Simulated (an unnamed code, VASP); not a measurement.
# W2C: VASP beside the unnamed code

Aim: how closely do two programs agree when they are given the same cell, functional and k mesh? The cell is taken from a series of runs on this material, whose earlier steps may have relaxed, scaled, displaced or heated it; both programs get it as it stands.

Program: the unnamed code. Level of theory: plane waves, with VASP 6.6.1 beside it; PBE. Results are calculated unless marked as measured.

## Step 1: Set-up

The cell holds 3 atoms: 1 C and 2 W. Its edges and angles: a = 2.788 Å, b = 2.853 Å, c = 28.600 Å, α = 90.0°, β = 90.0°, γ = 119.3°. Vacuum lies along c.

## Step 2: unnamed code: zone-centre phonons, PBE

The unnamed code runs on its PAW soft_1 files.

Second derivatives magnify differences that forces hide, and they need a tight electronic threshold.

input.yaml

```yaml
crystal:
  lattice:
    - [2.787710474, 0.0, 0.0]
    - [-1.393855237, 2.4888949369, 0.0]
    - [0.0, 0.0, 28.6]
  atoms:
    - { symbol: C, position: [0.0, 0.0, 0.3496503497] }
    - { symbol: W, position: [0.3282051381, 0.6564102762, 0.396906563] }
    - { symbol: W, position: [0.6717948619, 0.3435897238, 0.3023941364] }
  periodic: [true, true, false]
kpoints:
  mp_grid: { grid: [18, 18, 1] }
hamiltonian:
  xc: pbe
  pseudopotentials: { kind: paw, paw: { folder: soft_1 } }
scf:
  occupations: { method: methfessel_paxton, width: 0.2 }
output:
  eigenvalues: true
phonons:
  method: dfpt
```

Launch:

```sh
$ dft run input.yaml --threads 4 --pin off --max-ram 16384MiB --backend cpu --events-out ev --progress --plain --runs-dir out
```

Numbers of over 12 decimals in the logs are rounded to 6 here.

The log of the run:

```text
Warning: crystal.symmetry: narrowed to the stabiliser of the run's FFT grids — unitary ops 4 → 2. A phonons.method: dfpt run fills in the rows of the dynamical matrix that it does not solve by its symmetry operations, which is exact only for operations that map its FFT grids onto themselves: filled in by any other, the frequencies could depend on the order in which like atoms are typed, or, by more than the grids' own error, on where the crystal sits among the grids' points. Excluded: 2 operations. The run can therefore solve more perturbations, solve them on more k-points, or both, and cost more. [rest of the remark cut]
Engine: dft, aarch64-unknown-linux-gnu
Pseudopotentials: kind: paw
Pseudopotential: C, paw, valence charge 4, recommended cutoff 420 eV (normal), soft_1/C.paw
Pseudopotential: W, paw, valence charge 14, recommended cutoff 420 eV (normal), soft_1/W.paw
Functional definition: PBE
  parameter kappa = 0.804
  parameter beta = 0.066725
  exchange = pbe_x(kappa = kappa, mu = beta*pi^2/3)
  correlation = pbe_c(beta = beta)
Crystal: 3 atoms, lattice volume = 198.436 Å³
Basis set: ecut = 420 eV, 3907 PW (Γ), exchange–correlation on 40×40×384 points (8 copies of the dense FFT grid, shifted against one another)
Bands: 20, of which v1, the nominal top of the filled ones, is band 16 counted from 1 (15 counted from 0)
Symmetry: 4 space group operations
k-points: 91 of 324 (irreducible under 2 space group operations, time reversal used)
Non-local potential: C, projectors of the file, l = 0: 2, l = 1: 2, l = 2: 1
Non-local potential: W, projectors of the file, l = 0: 3, l = 1: 2, l = 2: 2, l = 3: 1
PAW form: soft (Blöchl's): semilocal exchange-correlation on the pseudo side does not see the compensation charge
PAW one-centre angular grid: C, 110 points (default); XC on 64 Gauss nodes
PAW one-centre angular grid: W, 590 points (default); XC on 64 Gauss nodes
Initial density: superposition of atomic densities (neutral atoms: chi_scale 0, normalization atom)
Initial wavefunctions: pseudopotential atomic-orbital guess
Functional: x = pbe(κ = 0.804, μ = 0.219515), c = pbe(β = 0.066725)
SCF iter   1: F=—  HF=-21022.439416 eV  |F-HF|=—  |Δ(HF+E_count)|=         —  Δρ=5.52e-2  dr2=1.36e1  ethr=3.10e-3  ⟨swp⟩=12.0  Hψ=33437  notcnv=0
automatic band count: the SCF goes on with 24 bands, as 20 were too few: they end inside the smearing window of the response
preconditioner: auto → LDOS  [metal: Δε(μ)=0.035 eV  Ē_g=9.524 eV  σ=0.200 eV  W_gap=0.15  n_scr=18 (ndim 8)  ℏωp=10.5 eV  f_vac=0.734  D(μ)=1.28/eV (n_scr^D=8)  β→1.0]
SCF iter   2: F=—  HF=-21026.147216 eV  |F-HF|=—  |Δ(HF+E_count)|=    3.71e0  S|Δr|=    0.00e0  Δρ=8.14e-2  dr2=3.55e1  ethr=3.10e-3  ⟨swp⟩=5.5  Hψ=7643  notcnv=0  defer=228  recentre
SCF iter   3: F=—  HF=-21019.798558 eV  |F-HF|=—  |Δ(HF+E_count)|=    6.35e0  S|Δr|=    0.00e0  Δρ=1.18e-2  dr2=7.82e-1  ethr=3.10e-3  ⟨swp⟩=5.1  Hψ=7713  notcnv=0  defer=182
SCF iter   4: F=—  HF=-21019.668673 eV  |F-HF|=—  |Δ(HF+E_count)|=   1.30e-1  S|Δr|=    0.00e0  Δρ=2.59e-3  dr2=1.06e-2  ethr=2.44e-3  ⟨swp⟩=3.0  Hψ=4353  notcnv=0  defer=245
SCF iter   5: F=—  HF=-21019.673122 eV  |F-HF|=—  |Δ(HF+E_count)|=   4.45e-3  S|Δr|=    0.00e0  Δρ=8.73e-4  dr2=1.62e-3  ethr=3.32e-5  ⟨swp⟩=3.9  Hψ=5206  notcnv=0  defer=239
SCF iter   6: F=—  HF=-21019.672922 eV  |F-HF|=—  |Δ(HF+E_count)|=   2.00e-4  S|Δr|=    0.00e0  Δρ=3.05e-4  dr2=1.18e-4  ethr=5.08e-6  ⟨swp⟩=4.2  Hψ=4598  notcnv=0  defer=239
SCF iter   7: F=—  HF=-21019.673009 eV  |F-HF|=—  |Δ(HF+E_count)|=   8.74e-5  S|Δr|=    0.00e0  Δρ=1.05e-4  dr2=2.11e-5  ethr=3.69e-7  ⟨swp⟩=3.5  Hψ=4490  notcnv=0  defer=239
SCF iter   8: F=—  HF=-21019.673007 eV  |F-HF|=—  |Δ(HF+E_count)|=   2.08e-6  S|Δr|=    0.00e0  Δρ=1.70e-5  dr2=4.50e-7  ethr=6.58e-8  ⟨swp⟩=3.4  Hψ=4227  notcnv=0  defer=239
SCF iter   9: F=—  HF=-21019.673131 eV  |F-HF|=—  |Δ(HF+E_count)|=   1.24e-4  S|Δr|=    0.00e0  Δρ=3.85e-6  dr2=2.09e-8  ethr=1.41e-9  ⟨swp⟩=4.0  Hψ=4840  notcnv=0  defer=239
SCF iter  10: F=—  HF=-21019.673131 eV  |F-HF|=—  |Δ(HF+E_count)|=   3.35e-8  S|Δr|=    0.00e0  Δρ=6.20e-7  dr2=5.47e-10  ethr=6.53e-11  ⟨swp⟩=4.4  Hψ=4906  notcnv=0  defer=239
SCF iter  11: F=—  HF=-21019.673131 eV  |F-HF|=—  |Δ(HF+E_count)|=   4.92e-9  S|Δr|=    0.00e0  Δρ=1.33e-7  dr2=4.46e-11  ethr=1.71e-12  ⟨swp⟩=4.2  Hψ=4912  notcnv=0  defer=239
SCF iter  12: F=-21019.673131 eV  HF=-21019.673131 eV  |F-HF|=2.91e-11  |Δ(HF+E_count)|=  1.38e-10  S|Δr|=    0.00e0  Δρ=2.18e-8  dr2=1.24e-12  ethr=1.00e-12  ⟨swp⟩=25.9  Hψ=22743  notcnv=0
SCF 1 converged in 12 iterations: F = -21019.673131 eV  dr2 = 1.24e-12
  greatest PAW one-centre occupation: 0.999 electrons in one spin orbital (limit 2), on the W atom at site 2 (counted from 0), in its partial waves of l = 0
DFPT response loops at Γ: preconditioner auto → none (partly filled bands, converged f_vac=0.741); β = 0.50; Broyden in place of MSR1
SCF converged after 12 iterations
Stability not checked: this state was not tested for a lower state beside it, because cold or Methfessel-Paxton smearing, or corrected tetrahedra, fill the levels in a way that the test cannot read (fill_not_monotonic; see scf.lower_state_search)
Free energy (F): -21019.673131 eV
Harris-Foulkes:  -21019.673131 eV  (|F-HF|=2.91e-11)
Internal energy: -21019.673531 eV  (E = F + TS)
E sigma→0 (E₀):  -21019.673231 eV
Entropy (-TS):   0.000400 eV (0.133 meV/atom)
Fermi energy:    -5.134968 eV
--- Per-component energies (eV) ---
  E_band       = -996.913190
  E_kinetic    = 930.587014
  E_local      = -75982.673544  (includes V_loc(G=0)·N_el)
  E_nonlocal   = -26.805718
  E_hartree    = 37466.547167
  E_xc         = -581.126644
  E_vxc        = -518.935738  (∫ρ·V_xc dr)
  E_paw        = -17255.499941  (= ΣΔE_a)
  E_vpaw       = -332.179920  (= ΣTr[D̂ρ^β])
  E_aug_tail   = 0.000310  (compensation charges beyond the density's cutoff)
  E_ewald      = 34429.297825
  E_smearing   = 0.000400  (= −TS)
  E_closure    = 0.000000  (closes the sum)
  Σ components = -21019.673131   (vs F -21019.673131, Δ=0.00e0)
--- Band table (eV; the first three rows and the last of 91) ---
  k-point 0: bands = [... 12 lower, -8.6005, -6.2955, -6.2279, -6.1300, -5.5882, -3.9114, -3.7230, -3.5922, ... 4 higher]
  k-point 1: bands = [... 12 lower, -8.5806, -6.4562, -6.2913, -6.0791, -5.4829, -4.2011, -3.9028, -3.7679, ... 4 higher]
  k-point 2: bands = [... 12 lower, -8.5378, -6.8495, -6.5178, -5.9758, -5.1721, -4.5144, -3.9577, -3.8807, ... 4 higher]
  k-point 90: bands = [... 12 lower, -7.6797, -6.8551, -6.5614, -5.8593, -4.3080, -3.3181, -2.1921, -0.6512, ... 4 higher]
--- Phonons (Γ-DFPT): 9 representative perturbations + reference, on 91 of 324 k-points (Σ response iterations 45) ---
  ASR residual: 2.319e-5 → 0.000e0 eV/Å²; symmetrization residual: 1.244e-5 eV/Å²
  The last average, over the group as it would stand without the narrowing to the FFT grids, took up to 1.242e-6 eV/Å² of the zone centre's force constants
  ASR residual per site (eV/Å²): 2.32e-5 2.04e-5 2.07e-5
  Γ frequencies (cm⁻¹): 0.00 0.00 0.00 98.59 103.98 173.70 574.28 575.45 726.73
  non-analytic LO–TO correction: not included (Born effective charges unavailable; polar crystals: no LO–TO splitting at Γ)
```

It took 98 s on 4 threads of Arm Neoverse V2, shared host; peak memory 1.4 GiB.

(Part 1 of 2 ends here.)

[Lines on the potential files, build, host, timing and source positions are cut from VASP's logs without a mark.]

[Logs are printed without paths, hosts, clocks, repeated set-up lines and the standing remarks that a program may print on its own settings, such as how far it seeks lower states.]

[Hosts, paths, dates, database ids (printed as entryN), source tags and the programs' standing remarks are cut or masked in the printed files.]

[VASP runs that did not converge can be left out without a line of their own.]
